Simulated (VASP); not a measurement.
TiMoAs2:

```
CELL_PARAMETERS angstrom
3.70108 0.00000 0.00000
-1.85054 3.20523 0.00000
0.00000 0.00000 6.09707
ATOMIC_POSITIONS crystal
Ti 0.00000 0.00000 0.50000
Mo 0.00000 0.00000 0.00000
As 0.33333 0.66667 0.74294
As 0.66667 0.33333 0.25706
```

The cell was built by a generator and needn't be a form met in nature.

- Program: VASP 6.6.1
- Task: relaxation of cell and atoms
- Functional: PBE
- Potentials or basis: VASP PAW PBE potentials, release 64 (Ti_sv, Mo_sv, As)
- Cutoff: 600 eV
- k mesh: 6 × 6 × 4
- Occupations: gaussian, width 0.1 eV
- Spin: no spin polarisation

At the start: pressure -5.2 GPa; volume 18.08 Å³/atom.

Question: Where does the relaxation end?

Answer: Over 14 steps the energy falls by 116.5 meV/atom and the volume is 16.63 Å³/atom (-8.0 %); space group P-3m1 (No. 164, to 0.05 Å).

The path:
| step | energy change (eV) | largest force (eV/Å) | pressure (GPa) | volume (Å³) |
| --- | --- | --- | --- | --- |
| 1 | 0.0000 | 0.6627 | -5.23 | 72.33 |
| 2 | -0.0616 | 0.0085 | 6.92 | 66.31 |
| 3 | -0.0937 | 0.2741 | 1.96 | 68.42 |
| 4 | -0.2010 | 0.2022 | 1.64 | 68.10 |
| 5 | -0.3652 | 1.3110 | 2.48 | 66.60 |
| 6 | -0.3737 | 1.0840 | 1.98 | 66.96 |
| 7 | -0.4297 | 0.6642 | -1.64 | 67.82 |
| 8 | -0.4301 | 0.6303 | -1.92 | 67.89 |
| 9 | -0.4551 | 0.3891 | -0.35 | 66.93 |
| 10 | -0.4614 | 0.1889 | 1.00 | 66.17 |
| 11 | -0.4646 | 0.0119 | -0.18 | 66.61 |
| 12 | -0.4646 | 0.0096 | -0.19 | 66.62 |
| 13 | -0.4655 | 0.0108 | -0.01 | 66.57 |
| 14 | -0.4659 | 0.0298 | 0.16 | 66.53 |

Final structure:
```
Ti Mo As
1.0
     3.35046    0.00000    0.00000
    -1.67523    2.90158    0.00000
     0.00000    0.00000    6.84360
Ti Mo As
1 1 2
Direct
  0.00000 0.00000 0.50000
  0.00000 0.00000 0.00000
  0.33333 0.66667 0.75115
  0.66667 0.33333 0.24885
```

The PBE cell relaxation behind this (4 atoms in its input) needed 4.8 min of wall time on one MPI rank of Intel Xeon 6975P-C (Granite Rapids). The command was `mpirun -np 1 vasp_std > vasp.out`. The host was shared, so the time is rough.
